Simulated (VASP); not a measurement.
Zr2CO2, 5 atoms in the cell. The cell holds a slab with vacuum, 5 atoms: a = 3.195 Å, b = 3.195 Å, c = 34.000 Å, α = 90.00°, β = 90.00°, γ = 120.00°. The cell was built by a generator and needn't be a form met in nature.

| Quantity | Value |
| --- | --- |
| Program | VASP 6.6.1 |
| Task | single point |
| Functional | PBE |
| Dispersion | D3(BJ) |
| Potentials or basis | VASP PAW PBE potentials, release 64 (Zr_sv, C, O) |
| Cutoff | 520 eV |
| k mesh | 12 × 12 × 1 |
| Occupations | gaussian, width 0.02 eV |
| Spin | no spin polarisation |
| Dipole correction | yes |
| Further INCAR settings | ALGO = Fast; EDIFF = 1e-06; NBANDS = 28 |

Potentials or basis: VASP PAW PBE potentials, release 64 (Zr_sv, C, O).

The run is started by

```bash
$ cat potpaw_PBE.64/Zr_sv/POTCAR potpaw_PBE.64/C/POTCAR potpaw_PBE.64/O/POTCAR > POTCAR
$ mpirun -np 1 vasp_std > vasp.out
```

Hardware: 1 thread of Intel(R) Xeon(R) Platinum 8488C (Sapphire Rapids), on a shared host.

Q: How long does it take, and how much memory?

A: It took 6.7 min on 1 thread of Intel(R) Xeon(R) Platinum 8488C (Sapphire Rapids) (shared host), peak memory 0.44 GiB. Counts: scf iterations 26, k points 19.
